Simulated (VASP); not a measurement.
Input:

```
CELL_PARAMETERS angstrom
     -2.10869     2.10869     6.52195
      2.10869    -2.10869     6.52195
      2.10869     2.10869    -6.52195
ATOMIC_POSITIONS crystal
  Ba 0.65532 0.65532 0.00000
  Ba 0.34468 0.34468 0.00000
  Zn 0.00000 0.00000 0.00000
  N  0.85856 0.85856 0.00000
  N  0.14144 0.14144 0.00000
```

All values below come from PBE GGA, VASP's PBE PAW potentials (set 64) (plane waves; VASP 6.6.1). Numerical set-up: 500 eV cut-off, 6×6×6 Γ-centred mesh, Gaussian smearing of 0.050 eV, potentials Ba_sv Zn N.

**Question.** Estimate the energy per atom (σ→0).

**Answer.** 
energy per atom (σ→0): -4.740 eV/atom

The absolute energy has meaning only against runs of the same code, potentials and settings.

The structure comes from a computed database's Ba2ZnN2 entry (I4/mmm); how it stands against other phases isn't given here. It was relaxed first.
